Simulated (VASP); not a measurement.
# WSeS in VASP: single point with PBEsol+D4

Aim: the single point of WSeS with PBEsol+D4.

Everything below comes from runs of VASP 6.6.1. Logs are shortened: lines on timing, memory, paths and dates and some standing lists are left out, and cuts for length are marked.

## (1) The cell of the first run

The cell holds a sheet with vacuum, 3 atoms: a = 3.189 Å, b = 3.189 Å, c = 30.200 Å, α = 90.00°, β = 90.00°, γ = 120.00°.

## (2) Single point, PBEsol+D4

Input file INCAR:

```
PREC     = Accurate       # precision mode
ENCUT    = 400            # plane-wave cutoff, eV
EDIFF    = 1E-6           # SCF threshold, eV
ISMEAR   = 0              # smearing method
SIGMA    = 0.03           # smearing width, eV
LREAL    = F              # projectors in reciprocal space
LASPH    = T              # aspherical terms in the spheres
NELM     = 120            # most SCF steps
ALGO     = Normal         # electronic algorithm
ISIF     = 2              # what is computed and relaxed
LWAVE    = F              # write WAVECAR
LCHARG   = F              # write CHGCAR
LDIPOL   = T            
IDIPOL   = 3            
DIPOL    = 0.5 0.5 0.284
GGA      = PS             # functional
IVDW     = 13             # dispersion correction
NBANDS   = 20             # bands
GGA_COMPAT= F            
NELMDL   = -8
```

Input file KPOINTS:

```
regular mesh
0
Gamma
  12 12 1
```

Input file POSCAR:

```
WSeS
1.0
    3.1894747548      0.0000000000      0.0000000000
   -1.5947373774      2.7621661624      0.0000000000
    0.0000000000      0.0000000000     30.1999999990
S W Se
1 1 1
Direct
    0.6666666667      0.3333333333      0.2311691714
    0.3333333333      0.6666666667      0.2820874848
    0.6666666667      0.3333333333      0.3387300988
```

Potentials or basis: VASP PAW PBE potentials, release 64 (S, W_sv, Se).

Launch:

```
$ cat potpaw_PBE.64/S/POTCAR potpaw_PBE.64/W_sv/POTCAR potpaw_PBE.64/Se/POTCAR > POTCAR
$ mpirun -np 1 vasp_std > vasp.out
```

OUTCAR:

```text
PREC = Accurate
   ENCUT = 400
   EDIFF = 1E-6
   ISMEAR = 0
   LREAL = F
   LASPH = T
   NELM = 120
   ISIF = 2
   GGA = PS
   IVDW = 13
   NELMDL = -8

 ion  position               nearest neighbor table
   1  0.667  0.333  0.231-   2 2.40   2 2.40   2 2.40
   2  0.333  0.667  0.282-   1 2.40   1 2.40   1 2.40   3 2.51   3 2.51   3 2.51
   3  0.667  0.333  0.339-   2 2.51   2 2.51   2 2.51

  LATTYP: Found a hexagonal cell.
 ALAT       =     3.1894747548
 C/A-ratio  =     9.4686436861

  Lattice vectors:

 A1 = (   3.1894747548,   0.0000000000,   0.0000000000)
 A2 = (  -1.5947373774,   2.7621661624,   0.0000000000)
 A3 = (   0.0000000000,   0.0000000000,  30.1999999990)

Analysis of symmetry for initial positions (statically):
=====================================================================
 Subroutine PRICEL returns:
 Original cell was already a primitive cell.

 Routine SETGRP: Setting up the symmetry group for a
 hexagonal supercell.

 Subroutine GETGRP returns: Found  6 space group operations
 (whereof  6 operations were pure point group operations)
 out of a pool of 24 trial point group operations.

The static configuration has the point symmetry C_3v.

Analysis of symmetry for dynamics (positions and initial velocities):
=====================================================================
 Subroutine PRICEL returns:
 Original cell was already a primitive cell.

 Routine SETGRP: Setting up the symmetry group for a
 hexagonal supercell.

 Subroutine GETGRP returns: Found  6 space group operations
 (whereof  6 operations were pure point group operations)
 out of a pool of 24 trial point group operations.

The dynamic configuration has the point symmetry C_3v.

 Subroutine INISYM returns: Found  6 space group operations
 (whereof  6 operations are pure point group operations),
 and found     1 'primitive' translations

----------------------------------------------------------------------------------------

                                     Primitive cell

  volume of cell :     266.0577

  direct lattice vectors                    reciprocal lattice vectors
     3.189474755  0.000000000  0.000000000     0.313531248  0.181017350  0.000000000
    -1.594737377  2.762166162  0.000000000     0.000000000  0.362034701  0.000000000
     0.000000000  0.000000000 30.199999999     0.000000000  0.000000000  0.033112583

  length of vectors
     3.189474755  3.189474755 30.199999999     0.362034701  0.362034701  0.033112583

  position of ions in fractional coordinates (direct lattice)
     0.666666667  0.333333333  0.231169171
     0.333333333  0.666666667  0.282087485
     0.666666667  0.333333333  0.338730099

  ion indices of the primitive-cell ions
   primitive index   ion index
                 1           1
                 2           2
                 3           3

----------------------------------------------------------------------------------------

 KPOINTS: regular mesh

Automatic generation of k-mesh.
 Grid dimensions read from file:
 generate k-points for:   12   12    1

 Generating k-lattice:

  Cartesian coordinates                     Fractional coordinates (reciprocal lattice)
     0.026127604  0.015084779  0.000000000     0.083333333  0.000000000  0.000000000
     0.000000000  0.030169558  0.000000000     0.000000000  0.083333333  0.000000000
     0.000000000  0.000000000  0.033112583     0.000000000  0.000000000  1.000000000

  Length of vectors
     0.030169558  0.030169558  0.033112583

  Shift w.r.t. Gamma in fractional coordinates (k-lattice)
     0.000000000  0.000000000  0.000000000

 Subroutine IBZKPT returns following result:
 ===========================================

 Found     19 irreducible k-points:

 Following reciprocal coordinates:
            Coordinates               Weight
  0.000000  0.000000  0.000000      1.000000
  0.083333 -0.000000  0.000000      6.000000
  0.166667  0.000000  0.000000      6.000000
  0.250000 -0.000000  0.000000      6.000000
  0.333333 -0.000000  0.000000      6.000000
  0.416667 -0.000000  0.000000      6.000000
[... 11 lines left out ...]
  0.333333  0.250000  0.000000     12.000000
  0.333333  0.333333  0.000000      2.000000
   k-points           NKPTS =     19   k-points in BZ     NKDIM =     19   number of bands    NBANDS=     20
   number of dos      NEDOS =    301   number of ions     NIONS =      3
   total plane-waves  NPLWV = 115200
   dimension x,y,z NGX =    24 NGY =   24 NGZ =  200
   dimension x,y,z NGXF=    48 NGYF=   48 NGZF=  400
   ions per type =               1   1   1
   NGX,Y,Z   is equivalent  to a cutoff of  12.51, 12.51, 11.01 a.u.
   NGXF,Y,Z  is equivalent  to a cutoff of  25.02, 25.02, 22.02 a.u.
 SYSTEM =  unknown system
   PREC   = accura    normal or accurate (medium, high low for compatibility)
   ISTART =      0    job   : 0-new  1-cont  2-samecut
   ICHARG =      2    charge: 1-file 2-atom 10-const
   ISPIN  =      1    spin polarized calculation?
   LNONCOLLINEAR =      F non collinear calculations
   LSORBIT =      F    spin-orbit coupling
   LASPH  =      T    aspherical Exc in radial PAW
   ENCUT  =  400.0 eV  29.40 Ry    5.42 a.u.   5.20  5.20 49.25*2*pi/ulx,y,z
   NELM   =    120;   NELMIN=  2; NELMDL= -8     # of ELM steps
   EDIFF  = 0.1E-05   stopping-criterion for ELM
   LREAL  =      F    real-space projection
[... 7 lines left out ...]
   TEBEG  =    0.0;   TEEND  =   0.0 temperature during run
   PSTRESS=    0.0 pullay stress
   NELECT =      26.0000    total number of electrons
   NUPDOWN=      -1.0000    fix difference up-down
   EMIN   =  10.00;   EMAX   =-10.00  energy-range for DOS
   EFERMI =   0.00;   METHOD = LEGACY
   ISMEAR =     0;   SIGMA  =   0.03  broadening in eV -4-tet -1-fermi 0-gaus
   EFERMI_NEDOS =   21; number of points for ismear=-14 and -15
   IALGO  =     38    algorithm
   IMIX   =      4    mixing-type and parameters
     AMIX     =   0.40;   BMIX     =  1.00
     AMIX_MAG =   1.60;   BMIX_MAG =  1.00
  volume/ion in A,a.u.               =      88.69       598.48
  Fermi-wavevector in a.u.,A,eV,Ry     =   0.754062  1.424971  7.736411  0.568610
  Thomas-Fermi vector in A             =   1.851644
   LORBIT       =      0    0 simple, 1 ext, 2 COOP (PROOUT), +10 PAW based schemes
   GGA     = PS    functional components
   LHFCALC =     F    Hartree Fock is set to
   AEXX    =    0.0000 exact exchange contribution
   IVDW    =    13    specifies the selected vdW correction
   LEPSILON=     F    determine dielectric tensor
   LRPA    =     F    only Hartree local field effects (RPA)
 non-spin polarized calculation
 Gauss-broadening in eV      SIGMA  =   0.03
  energy-cutoff  :      400.00
  volume of cell :      266.06
 maximum number of plane-waves:      4876
 NGX is ok and might be reduce to    24
   NGX = 11   NGY = 11   NGZ = 99

 number of electron      25.9999999 magnetization

 dipolmoment           0.000000      0.000000     -0.033222 electrons x Angstroem

 Free energy of the ion-electron system (eV)
  ---------------------------------------------------
  ext. energy  EPLUGINS =         0.00000000
  ---------------------------------------------------
  free energy    TOTEN  =       -24.20897710 eV

  energy without entropy =      -24.20897710  energy(sigma->0) =      -24.20897710

 E-fermi :  -2.6231     XC(G=0):  -2.6708

 val. band max:       -2.9345576231   @ k =   0.3333   0.3333   0.0000
 cond. band min:      -1.1284609289   @ k =   0.1667   0.1667   0.0000
 fundamental gap:      1.8060966942
 Fermi energy:        -2.6230557711

 k-point     1 :       0.0000    0.0000    0.0000
  band No.  band energies     occupation
      1     -76.8049      2.00000
      2     -41.0932      2.00000
      3     -40.8988      2.00000
      4     -40.8988      2.00000
      5     -17.9193      2.00000
      6     -16.3422      2.00000
[... 12 lines left out ...]
     19       2.2833      0.00000
     20       2.4451      0.00000

 k-point     2 :       0.0833   -0.0000    0.0000
  band No.  band energies     occupation
      1     -76.8038      2.00000
      2     -41.0890      2.00000
      3     -40.9213      2.00000
      4     -40.9041      2.00000
      5     -17.8026      2.00000
      6     -16.2890      2.00000
[... 12 lines left out ...]
     19       2.4836      0.00000
     20       2.6210      0.00000

 k-point     3 :       0.1667    0.0000    0.0000
  band No.  band energies     occupation
      1     -76.8008      2.00000
      2     -41.0776      2.00000
      3     -40.9824      2.00000
      4     -40.9183      2.00000
      5     -17.4679      2.00000
      6     -16.1378      2.00000
[... 12 lines left out ...]
     19       2.9122      0.00000
     20       3.0447      0.00000

 k-point     4 :       0.2500   -0.0000    0.0000
  band No.  band energies     occupation
      1     -76.7967      2.00000
      2     -41.0649      2.00000
      3     -41.0617      2.00000
      4     -40.9377      2.00000
      5     -16.9640      2.00000
      6     -15.9142      2.00000
[... 12 lines left out ...]
     19       3.5597      0.00000
     20       3.6443      0.00000

 k-point     5 :       0.3333   -0.0000    0.0000
  band No.  band energies     occupation
      1     -76.7926      2.00000
      2     -41.1459      2.00000
      3     -41.0463      2.00000
      4     -40.9570      2.00000
      5     -16.3816      2.00000
      6     -15.6654      2.00000
[... 12 lines left out ...]
     19       3.9464      0.00000
     20       4.3394      0.00000
[... 238 lines left out ...]
      6     -15.2853      2.00000
[... 12 lines left out ...]
     19       5.4083      0.00000
     20       5.9443      0.00000

 k-point    17 :       0.2500    0.2500    0.0000
  band No.  band energies     occupation
      1     -76.7885      2.00000
      2     -41.1657      2.00000
      3     -41.0383      2.00000
      4     -41.0306      2.00000
      5     -15.7134      2.00000
      6     -15.3614      2.00000
[... 12 lines left out ...]
     19       4.9248      0.00000
     20       5.2631      0.00000

 k-point    18 :       0.3333    0.2500    0.0000
  band No.  band energies     occupation
      1     -76.7870      2.00000
      2     -41.1696      2.00000
      3     -41.0713      2.00000
      4     -41.0249      2.00000
      5     -15.4364      2.00000
      6     -15.2291      2.00000
[... 12 lines left out ...]
     19       4.6366      0.00000
     20       5.9573      0.00000

 k-point    19 :       0.3333    0.3333    0.0000
  band No.  band energies     occupation
      1     -76.7864      2.00000
      2     -41.1436      2.00000
      3     -41.1110      2.00000
      4     -41.0228      2.00000
      5     -15.3392      2.00000
      6     -15.1722      2.00000
[... 12 lines left out ...]
     19       4.0181      0.00000
     20       6.2422      0.00000

------------------------ aborting loop because EDIFF is reached ----------------------------------------

 vacuum level on the upper side and lower side of the slab       (xc-potential included)        -0.341         0.328

  DFT-D4 for vdW energy calculation

  Edisp (eV):   -0.55487

  FORCE on cell =-STRESS in cart. coord.  units (eV):
  Direction    XX          YY          ZZ          XY          YZ          ZX
  --------------------------------------------------------------------------------------
  -------------------------------------------------------------------------------------
  Total       0.08635     0.08635     0.11987    -0.00000     0.00000     0.00000
  in kB       0.52000     0.52000     0.72186    -0.00000     0.00000     0.00000
  external pressure =        0.59 kB  Pullay stress =        0.00 kB

 VOLUME and BASIS-vectors are now :
 -----------------------------------------------------------------------------
  energy-cutoff  :      400.00
  volume of cell :      266.06
      direct lattice vectors                 reciprocal lattice vectors
     3.189474755  0.000000000  0.000000000     0.313531248  0.181017350  0.000000000
    -1.594737377  2.762166162  0.000000000     0.000000000  0.362034701  0.000000000
     0.000000000  0.000000000 30.199999999     0.000000000  0.000000000  0.033112583

 POSITION                                       TOTAL-FORCE (eV/Angst)
 -----------------------------------------------------------------------------------
      1.59474      0.92072      6.98131        -0.000000      0.000000     -0.020716
     -0.00000      1.84144      8.51904         0.000000     -0.000000     -0.040845
      1.59474      0.92072     10.22965        -0.000000      0.000000      0.061561
 -----------------------------------------------------------------------------------
    total drift:                                0.000000     -0.000000     -0.000570

  FREE ENERGIE OF THE ION-ELECTRON SYSTEM (eV)
  ---------------------------------------------------
  free  energy   TOTEN  =       -24.7638509131 eV

  energy  without entropy=      -24.7638509131  energy(sigma->0) =      -24.76385091

 vacuum level on the upper side and lower side of the slab         2.146         2.828
```

Run time: 2.9 min. Hardware: 1 thread of Intel Xeon 8481C, shared host; peak memory 0.36 GiB.

Results:

- Free energy: -24.7639 eV
- Largest force: 0.062 eV/Å
- Band gap on the k mesh: 1.81 eV (least direct gap 1.91 eV)
- Dispersion energy per atom: -0.185 eV

Forces on the atoms (eV/Å):
```
S    0.000  0.000 -0.021
W    0.000  0.000 -0.041
Se   0.000  0.000  0.062
```

Caveat: the PAW data sets were made with another functional, which shifts forces and pressure a little; spin-orbit coupling is left out, which moves the levels of the heavy elements.
